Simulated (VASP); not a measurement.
Consider the following.

```
SnO
1.0
    3.57991     0.00000     0.00000
    0.00000     3.57991     0.00000
    0.00000     0.00000     4.11013
Sn O
2 2
Cartesian
  1.78995   3.57991   2.94260
  0.00000   1.78995   1.16753
  1.78995   1.78995   0.00000
  0.00000   3.57991   0.00000
```

Method: LDA (Ceperley-Alder, Perdew-Zunger), VASP's LDA PAW potentials (set 64) (plane waves; VASP). Run with 620 eV cut-off, 9×9×8 Γ-centred mesh, first-order Methfessel-Paxton smearing of 0.10 eV, potentials Sn_d O.

### Question
The ions, cell shape and volume at an external pressure of 20.0 GPa are relaxed. Predict the relaxed structure.

### Answer

```
SnO
1.0
    3.58716     0.00000     0.00000
    0.00000     3.58716     0.00000
    0.00000     0.00000     4.10234
Sn O
2 2
Direct
  0.50000   0.00000   0.71646
  0.00000   0.50000   0.28354
  0.50000   0.50000   0.00000
  0.00000   0.00000   0.00000
```
Space group P4/nmm (129), at a tolerance of 0.03 Å.

The compound is SnO in the litharge structure. This run relaxes it under an external pressure of 20 GPa, from a cell already close to equilibrium at that pressure, so the small changes in the cell are mostly a matter of convergence. Symmetry was kept, so distortions that lower it aren't found.
